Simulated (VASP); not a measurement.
Consider the following.

```
C
1.0
    0.00000     1.77833     1.77833
    1.77833     0.00000     1.77833
    1.77833     1.77833     0.00000
C
2
Cartesian
  0.00000   0.00000   0.00000
  0.88916   0.88916   0.88916
```

The numbers are results of PBEsol GGA, VASP's PBE PAW potentials (set 64) (plane waves; VASP), not measurements. Numerical set-up: 600 eV cut-off, 14×14×14 Γ-centred mesh, Gaussian smearing of 0.050 eV, potentials C.

Each row applies one change to this cell, which was relaxed at other settings and keeps the small stress of the first row; at a fixed cut-off the stress holds a Pulay part, so it need not integrate to ΔE exactly. Stress is in GPa, positive when the cell is compressed; gaps are those on the k-mesh, and 0.00 means metallic.

```
change                                ΔE (meV/atom)    σxx    σyy    σzz  largest shear component, with its sign (GPa)  largest force (eV/Å)  gap (eV)
------------------------------------  -------------  -----  -----  -----  --------------------------------------------  --------------------  --------
none                                            0.0  -0.64  -0.64  -0.64                                          0.00                 0.000      4.03
atom 2 (C) moved by 0.020 Å along z             3.8  -0.47  -0.47  -0.58                                         -1.12                 0.754      3.71
atom 2 (C) moved by -0.020 Å along z            3.8  -0.47  -0.47  -0.58                                          1.12                 0.754      3.71
atom 2 (C) moved by 0.040 Å along z            15.1   0.07   0.07  -0.36                                         -2.24                 1.504      3.38
atom 2 (C) moved by -0.040 Å along z           15.1   0.07   0.07  -0.36                                          2.24                 1.504      3.38
atom 2 (C) moved by 0.070 Å along z            46.0   1.54   1.54   0.22                                         -3.93                 2.612      2.85
atom 2 (C) moved by -0.070 Å along z           46.0   1.54   1.54   0.22                                          3.93                 2.612      2.85
atom 2 (C) moved by 0.100 Å along z            93.3   3.79   3.79   1.14                                         -5.61                 3.688      2.30
atom 2 (C) moved by -0.100 Å along z           93.3   3.79   3.79   1.14                                          5.61                 3.688      2.30
atom 2 (C) moved by 0.140 Å along z           180.8   7.92   7.92   2.93                                         -7.84                 5.048      1.52
atom 2 (C) moved by -0.140 Å along z          180.8   7.92   7.92   2.93                                          7.84                 5.048      1.52
atom 2 (C) moved by 0.180 Å along z           294.4  13.25  13.25   5.46                                         -9.98                 6.290      0.57
atom 2 (C) moved by -0.180 Å along z          294.4  13.25  13.25   5.46                                          9.98                 6.290      0.57
```

Failed runs are left out, and for metals the shear rows, which the mesh's noise covers.

The compound is C in the diamond structure.
